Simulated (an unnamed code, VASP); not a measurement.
## ZrPtSe2S2 (1T-PtSe2 under 1T-ZrS2, AB): VASP beside the unnamed code

Aim: how closely do two programs agree when they are given the same cell, functional and k mesh? The structure shown is the end of the unnamed-code relaxation below.

Calculated with the unnamed code; plane waves, with VASP 6.6.1 beside it; PBE with D3(BJ).

## (1) Starting point

The cell holds 6 atoms: 2 Se, 1 Pt, 2 S and 1 Zr. Its edges and angles: a = 3.678 Å, b = 3.678 Å, c = 40.737 Å, α = 90.0°, β = 90.0°, γ = 120.0°. Vacuum lies along c. The height across the vacuum is the one that the program set for its solve, not the one typed.

## (2) the unnamed code: relaxation, PBE with D3(BJ)

The unnamed code runs on its default PAW (the set named soft_2) files.

This run makes the geometry at which the two programs are then compared.

input.yaml

```yaml
crystal:
  lattice:
    - [3.715, 0.0, 0.0]
    - [-1.8575, 3.2172843751, 0.0]
    - [0.0, 0.0, 26.4685219257]
  atoms:
    - { symbol: Se, position: [0.6666666667, 0.3333333333, 0.3400265427] }
    - { symbol: Pt, position: [0.0, 0.0, 0.3828645561] }
    - { symbol: Se, position: [0.3333333333, 0.6666666667, 0.4257025695] }
    - { symbol: S, position: [0.0, 0.0, 0.5409337868] }
    - { symbol: Zr, position: [0.3333333333, 0.6666666667, 0.6004536221] }
    - { symbol: S, position: [0.6666666667, 0.3333333333, 0.6599734573] }
  periodic: [true, true, false]
kpoints:
  mp_grid: { grid: [12, 12, 1] }
hamiltonian:
  xc: pbe
  dispersion: d3bj
scf:
  occupations: { method: fermi_dirac, width: 0.05 }
  convergence: { dr2_threshold: 1.0e-09 }
relax:
  f_tol: 0.004
  max_steps: 90
  cell: {}
output:
  write_potential: true
  write_density: true
  volumetric_format: npy
```

The run is started by

```bash
> dft run input.yaml --threads 4 --pin off --max-ram 6144MiB --backend cpu --events-out ev --progress --plain --runs-dir out
```

Numbers of over 12 decimals in the logs are rounded to 6 here.

The log of the run:

```text
Warning: crystal.periodic: the lattice vector that does not repeat stood 0.000° off the slab's normal, 26.469 Å along it as the deck builds it. The run solves the slab on a vector along the normal, 40.737 Å long, with every atom where it was (on the deck's vector they left 18.00 Å outside them, and the widest stretch free of ions among them is 3.05 Å). A fractional position that the run reports is one of the run's ce [...]
Warning: relax.cell: scf.convergence.dr2_threshold = 1e-9 eV is looser than the 1.7590855932e-10 eV advised for a relaxation that steers and ends on the stress (1e-10 eV for each atom of the cell: 6, times the square of relax.cell.stress_2d_tol = 0.05 N/m over 18.5 Å (the atoms' height at the walk's start and 5 Å past either face), 2.707e-2 GPa, over a crystal's default 0.05). What an SCF threshold leaves in a stress goes as its square root, and in the free energy as the threshold itself, and one threshold admits the most on a small cell: [figures from the program's tests cut] Set scf.convergence.dr2_threshold to 1.7590855932e-10 eV or tighter. [rest of the remark cut]
crystal.periodic: the lattice vector that does not repeat stood 0.000° off the slab's normal, 26.469 Å along it as the deck builds it. The run solves the slab on a vector along the normal, 40.737 Å long, with every atom where it was (on the deck's vector they left 18.00 Å outside them, and the widest stretch free of ions among them is 3.05 Å). A fractional position that the run reports is one of the run's cell, which [...]
Engine: dft, aarch64-unknown-linux-gnu
Pseudopotentials: kind: paw
Pseudopotential: Se, paw, valence charge 16, recommended cutoff 420 eV (normal), Se.paw
Pseudopotential: Pt, paw, valence charge 18, recommended cutoff 420 eV (normal), Pt.paw
Pseudopotential: S, paw, valence charge 6, recommended cutoff 420 eV (normal), S.paw
Pseudopotential: Zr, paw, valence charge 12, recommended cutoff 420 eV (normal), Zr.paw
Functional definition: PBE
  parameter kappa = 0.804
  parameter beta = 0.066725
  exchange = pbe_x(kappa = kappa, mu = beta*pi^2/3)
  correlation = pbe_c(beta = beta)
[...]
SCF iter   9: F=-29456.903014 eV  HF=-29456.903014 eV  |F-HF|=4.95e-10  |Δ(HF+E_count)|=  7.39e-10  Δρ=1.19e-7  dr2=2.36e-10  ethr=1.35e-12  ⟨swp⟩=10.3  Hψ=5661  notcnv=0
SCF 7 converged in 9 iterations: F = -29456.903014 eV  dr2 = 2.36e-10
relax step   7: F+E_penalty+E_count = -29456.90301450 eV  Δ(F+E_penalty+E_count) = -2.510e-6 eV  max|allowed force component| = 3.415e-3 eV/Å  Δτ_max = 0.0020 Å  P = +0.001 N/m  Ω = 477.186 Å³  energy of the carried Pulay correction = +3.933e-4 eV  fix = [c, alpha, beta]  reactions: c +0.000 N/m  (9 SCF iters, accepted)
Initial wavefunctions: pseudopotential atomic-orbital guess (no wavefunctions were taken with the density)
iter 1 solved again at ethr=8.11e-8 eV; its pass at ethr=3.10e-3 eV (dr2=6.00e-5 eV) is discarded
SCF iter   1: F=—  HF=-29456.902428 eV  |F-HF|=—  |Δ(HF+E_count)|=         —  Δρ=1.49e-5  dr2=1.66e-7  ethr=8.11e-8  ⟨swp⟩=6.2  Hψ=9092  notcnv=0
SCF iter   2: F=—  HF=-29456.902630 eV  |F-HF|=—  |Δ(HF+E_count)|=   2.02e-4  Δρ=7.37e-6  dr2=3.86e-8  ethr=2.25e-10  ⟨swp⟩=3.9  Hψ=2316  notcnv=0
SCF iter   3: F=—  HF=-29456.902630 eV  |F-HF|=—  |Δ(HF+E_count)|=   4.14e-8  Δρ=1.36e-6  dr2=1.49e-8  ethr=5.21e-11  ⟨swp⟩=2.8  Hψ=1636  notcnv=0
SCF iter   4: F=—  HF=-29456.902630 eV  |F-HF|=—  |Δ(HF+E_count)|=   2.05e-9  Δρ=8.57e-7  dr2=2.43e-8  ethr=2.01e-11  ⟨swp⟩=2.9  Hψ=1412  notcnv=0
SCF iter   5: F=—  HF=-29456.902630 eV  |F-HF|=—  |Δ(HF+E_count)|=   1.29e-9  Δρ=3.99e-7  dr2=3.73e-9  ethr=2.01e-11  ⟨swp⟩=1.5  Hψ=916  notcnv=0
SCF iter   6: F=-29456.902630 eV  HF=-29456.902630 eV  |F-HF|=4.73e-10  |Δ(HF+E_count)|=  1.16e-10  Δρ=1.50e-7  dr2=1.78e-10  ethr=1.35e-12  ⟨swp⟩=13.2  Hψ=6596  notcnv=0
SCF 8 converged in 6 iterations: F = -29456.902630 eV  dr2 = 1.78e-10
relax step   8: F+E_penalty+E_count = -29456.90263012 eV  Δ(F+E_penalty+E_count) = +3.844e-4 eV  max|allowed force component| = 3.418e-3 eV/Å  Δτ_max = 0.0000 Å  P = +0.000 N/m  Ω = 477.186 Å³  fix = [c, alpha, beta]  reactions: c +0.000 N/m  stress off target by 2.80e-4 N/m on what of the cell is left free  SCF on the basis re-selected at this cell (its energy is not comparable with the rows above)  (6 SCF iters)
basis re-selected at this cell: Δ(F+E_penalty+E_count) = +3.844e-4 eV, ΔP = -0.001 N/m vs the last step (what re-selecting the basis moved, of the pressure what is left beyond the Pulay correction that the steps carried, after the strain that the cell walked since its last selection, with what the two solves' SCF thresholds leave and, on support functions, any second-order correction that the steps lacked; it is no m [...]
WARN: The output density's exchange-correlation potential varies sharply where the density is thin. Do not read a vacuum level from v_tot or v_xc, or from such a field of the output density. On a cell that repeats whose density bears no net charge and no dipole along the vacuum's axis use v_es (v_loc + v_h of the components); under efield.dipole_correction with no amplitude use v_es + v_field, which holds any externa [...]
SCF converged after 6 iterations
Free energy (F): -29456.902630 eV
Harris-Foulkes:  -29456.902630 eV  (|F-HF|=4.73e-10)
Internal energy: -29456.901720 eV  (E = F + TS)
E sigma→0 (E₀):  -29456.902175 eV
Entropy (-TS):   -0.000910 eV (-0.152 meV/atom)
Fermi energy:    -5.388821 eV
--- Per-component energies (eV) ---
  E_band       = -2336.001613
  E_kinetic    = 1420.773847
  E_local      = -300722.980783  (includes V_loc(G=0)·N_el)
  E_nonlocal   = -856.359775
  E_hartree    = 149315.402895
  E_xc         = -827.079468
  E_vxc        = -866.165273  (∫ρ·V_xc dr)
  E_paw        = -17431.483452  (= ΣΔE_a)
  E_vpaw       = 57.924508  (= ΣTr[D̂ρ^β])
  E_aug_tail   = -0.000940  (compensation charges beyond the density's cutoff)
  E_ewald      = 139646.804409
  E_disp       = -1.978454  (pairwise vdW)
  E_smearing   = -0.000910  (= −TS)
  E_closure    = -0.000000  (closes the sum)
  Σ components = -29456.902630   (vs F -29456.902630, Δ=0.00e0)
--- Forces (eV/Å), atoms counted from 1 ---
  atom   1  Se    -0.00000000     0.00000000    -0.00189574
  atom   2  Pt     0.00000000    -0.00000000     0.00341772
  atom   3  Se    -0.00000000    -0.00000000    -0.00165290
  atom   4  S      0.00000000     0.00000000     0.00089894
  atom   5  Zr     0.00000000     0.00000000    -0.00184265
  atom   6  S      0.00000000    -0.00000000     0.00107258
  max |Σ_I F_I| component: 2.05e-6 eV/Å
--- 2D stress c σ (N/m, compression-positive) ---
        0.000280      -0.000000       0.000000
       -0.000000       0.000280       0.000000
        0.000000       0.000000       0.000000
  P = ½ c Tr σ = 0.0003 N/m
--- Band table (eV; the first three rows and the last of 19) ---
  k-point 0: bands = ["-104.1999", "-58.4188", "-58.4188", "-58.3916", "-55.2392", "-53.1235", "-53.1235", "-53.0968", "-53.0968", "-53.0909", "-53.0909", "-53.0861", "-53.0601", "-53.0601", "-53.0482", "-33.3030", "-33.1507", "-33.1507", "-19.8485", "-18.8052", "-18.1054", "-17.6016", "-11.0971", "-10.8293", "-10.8293", "-10.0354", "-9.0329", "-9.0329", "-8.6296", "-8.6296", "-7.5093", "-6.9793", "-6.4257", "-6.4257", "-6.0229", "-5.6904", "-5.6904", "-4.6998", "-4.6998", "-3.7173", "-2.7350", "-2.7350", "-1.1509", "-1.1509", "-0.9526"]
  k-point 1: bands = ["-104.1999", "-58.4196", "-58.4190", "-58.3915", "-55.2380", "-53.1235", "-53.1234", "-53.0968", "-53.0968", "-53.0909", "-53.0908", "-53.0861", "-53.0602", "-53.0601", "-53.0482", "-33.2993", "-33.1682", "-33.1544", "-19.7712", "-18.7361", "-18.1035", "-17.6147", "-11.0243", "-10.8539", "-10.7845", "-9.9439", "-9.1781", "-8.9903", "-8.7369", "-8.6844", "-7.4084", "-7.1336", "-6.8805", "-6.6230", "-6.0295", "-5.6849", "-5.6507", "-4.6259", "-4.4570", "-3.6237", "-3.2200", "-2.8523", "-1.4993", "-1.1984", "-0.7221"]
  k-point 2: bands = ["-104.1998", "-58.4218", "-58.4196", "-58.3914", "-55.2346", "-53.1235", "-53.1233", "-53.0968", "-53.0967", "-53.0909", "-53.0907", "-53.0860", "-53.0602", "-53.0601", "-53.0481", "-33.2891", "-33.2158", "-33.1647", "-19.5489", "-18.5454", "-18.0979", "-17.6490", "-10.9435", "-10.7591", "-10.6676", "-9.7197", "-9.4082", "-9.1293", "-8.8869", "-8.7922", "-7.8668", "-7.6778", "-6.9834", "-6.9335", "-6.0057", "-5.7521", "-5.7104", "-4.6722", "-4.0495", "-3.9801", "-3.3166", "-3.0639", "-1.8247", "-1.2659", "-0.2691"]
  k-point 18: bands = ["-104.1996", "-58.4274", "-58.4274", "-58.3906", "-55.2186", "-53.1234", "-53.1230", "-53.0971", "-53.0963", "-53.0909", "-53.0904", "-53.0858", "-53.0604", "-53.0598", "-53.0478", "-33.3263", "-33.3260", "-33.2394", "-18.1629", "-18.1117", "-17.6802", "-17.5967", "-11.0691", "-10.7304", "-10.6884", "-9.6587", "-9.6347", "-9.5706", "-9.2420", "-9.1511", "-8.5640", "-8.2567", "-8.1502", "-7.9353", "-7.7877", "-6.7023", "-6.6524", "-4.0920", "-4.0062", "-3.8509", "-3.2194", "-3.1838", "-1.0843", "-1.0771", "0.4339"]
  the weakly bound empty levels are not read free of the cell's end (no_gap_told)
--- Relaxed structure (7 steps of the walk, 6 accepted, 1 SCFs on fresh bases) ---
  F+E_penalty+E_count = -29456.90263012 eV   max|allowed force component| = 3.418e-3 eV/Å   (the final SCF, on the basis selected at the relaxed cell)
  cell:  # Å, volume = 477.1864 Å³
    - [3.677765, 0.0, 0]
    - [-1.838882, 3.185038, 0]
    - [0, 0, 40.737044]
  atoms:
    - { symbol: Se, position: [0.666667, 0.333333, 0.216558] }
    - { symbol: Pt, position: [1.1819350173118096e-18, 0, 0.249491] }
    - { symbol: Se, position: [0.333333, 0.666667, 0.282258] }
    - { symbol: S, position: [4.1956037815997344e-18, 0, 0.354052] }
    - { symbol: Zr, position: [0.333333, 0.666667, 0.389452] }
    - { symbol: S, position: [0.666667, 0.333333, 0.424895] }
```

Wall time 2.1 min (4 threads of Arm Neoverse V2, shared host).

## (3) VASP: single point, PBE with D3(BJ)

The same cell, functional, mesh and smearing now go to VASP, with its own data sets.

Lines of VASP's logs that name or quote its potential files are left out.

INCAR

```
SYSTEM = ZrPtSe2S2
PREC = Accurate
ENCUT = 400
EDIFF = 1E-06
NELM = 120
ISMEAR = -1
SIGMA = 0.05
LREAL = .FALSE.
ALGO = Normal
GGA = PE
IVDW = 12
NBANDS = 29
LASPH = .TRUE.
LORBIT = 11
LWAVE = .FALSE.
LCHARG = .FALSE.
ISIF = 2
LDIPOL = .TRUE.
IDIPOL = 3
DIPOL = 0.5 0.5 0.319
LVHAR = .TRUE.
GGA_COMPAT = .FALSE.
EFERMI = MIDGAP
NELMDL = -8
KPAR = 2
```

POSCAR

```
ZrPtSe2S2
1.0
    3.6777649384      0.0000000000      0.0000000000
   -1.8388824692      3.1850378658      0.0000000000
    0.0000000000      0.0000000000     40.7370438483
Se Pt S Zr
2 1 2 1
Direct
    0.6666666667      0.3333333333      0.2165583007
    0.3333333333      0.6666666667      0.2822583656
    0.0000000000      0.0000000000      0.2494908846
    0.0000000000      0.0000000000      0.3540515119
    0.6666666667      0.3333333333      0.4248952203
    0.3333333333      0.6666666667      0.3894517147
```

KPOINTS

```
Automatic mesh
0
Gamma
12 12 1
0 0 0
```

PAW data sets: Se, Pt, S and Zr_sv (PBE family, release 64).

The run is started by

```bash
> mpirun -np 2 vasp_std
```

The log of the run:

```text
[banner, memory and clock lines left out]
running    2 mpi-ranks, on    1 nodes
 distrk:  each k-point on    1 cores,    2 groups
 distr:  one band on    1 cores,    1 groups

 POSCAR found type information on POSCAR SePtS Zr
 POSCAR found :  4 types and       6 ions
 LDA part: xc-table for (Slater+PW92), standard interpolation
 POSCAR, INCAR and KPOINTS ok, starting setup
 FFT: planning ... GRIDC
 FFT: planning ... GRID_SOFT
 FFT: planning ... GRID
 WAVECAR not read
 entering main loop
       N       E                     dE             d eps       ncg     rms          rms(c)
DAV:   1     0.338309562912E+03    0.33831E+03   -0.16002E+04  1334   0.983E+02
DAV:   2     0.534639049842E+01   -0.33296E+03   -0.32463E+03  1588   0.231E+02
DAV:   3    -0.367765658219E+02   -0.42123E+02   -0.41409E+02  1610   0.820E+01
DAV:   4    -0.385949783505E+02   -0.18184E+01   -0.18010E+01  1719   0.162E+01
DAV:   5    -0.386633939880E+02   -0.68416E-01   -0.68365E-01  1591   0.225E+00
DAV:   6    -0.386647444021E+02   -0.13504E-02   -0.13502E-02  1583   0.402E-01
DAV:   7    -0.386647964644E+02   -0.52062E-04   -0.52060E-04  1708   0.673E-02
DAV:   8    -0.386647984225E+02   -0.19581E-05   -0.19583E-05  1500   0.140E-02    0.203E+01
DAV:   9    -0.358919834097E+02    0.27728E+01   -0.11501E+01  1167   0.224E+01    0.107E+01
DAV:  10    -0.357462819856E+02    0.14570E+00   -0.26923E+00  1329   0.120E+01    0.468E+00
DAV:  11    -0.356459301652E+02    0.10035E+00   -0.52823E-01  1210   0.606E+00    0.143E+00
DAV:  12    -0.356486866553E+02   -0.27565E-02   -0.66897E-02  1291   0.150E+00    0.646E-01
DAV:  13    -0.356469971869E+02    0.16895E-02   -0.12185E-02  1414   0.671E-01    0.313E-01
DAV:  14    -0.356468742363E+02    0.12295E-03   -0.39443E-03  1360   0.498E-01    0.146E-01
[...]
DAV:  21    -0.356468852803E+02   -0.46797E-04   -0.67454E-06  1237   0.820E-03    0.257E-03
DAV:  22    -0.356469020361E+02   -0.16756E-04   -0.46089E-07   841   0.279E-03    0.160E-03
DAV:  23    -0.356469319786E+02   -0.29942E-04   -0.22690E-06  1016   0.373E-03    0.737E-04
DAV:  24    -0.356469381230E+02   -0.61444E-05   -0.13743E-07   807   0.132E-03    0.572E-04
DAV:  25    -0.356469489343E+02   -0.10811E-04   -0.20404E-07   812   0.123E-03    0.361E-04
DAV:  26    -0.356469527517E+02   -0.38174E-05   -0.45199E-08   731   0.651E-04    0.228E-04
DAV:  27    -0.356469565636E+02   -0.38119E-05   -0.10863E-07   747   0.677E-04    0.144E-04
DAV:  28    -0.356469574091E+02   -0.84547E-06   -0.23346E-08   701   0.383E-04
   1 F= -.37625546E+02 E0= -.37625104E+02  d E =-.883827E-03
```

(Continued in part 2 of 2.)

[Lines on the potential files, build, host, timing and source positions are cut from VASP's logs without a mark.]

[Logs are printed without paths, hosts, clocks, repeated set-up lines and the standing remarks that a program may print on its own settings, such as how far it seeks lower states.]

[Hosts, paths, dates, database ids (printed as entryN), source tags and the programs' standing remarks are cut or masked in the printed files.]

[VASP runs that did not converge can be left out without a line of their own.]
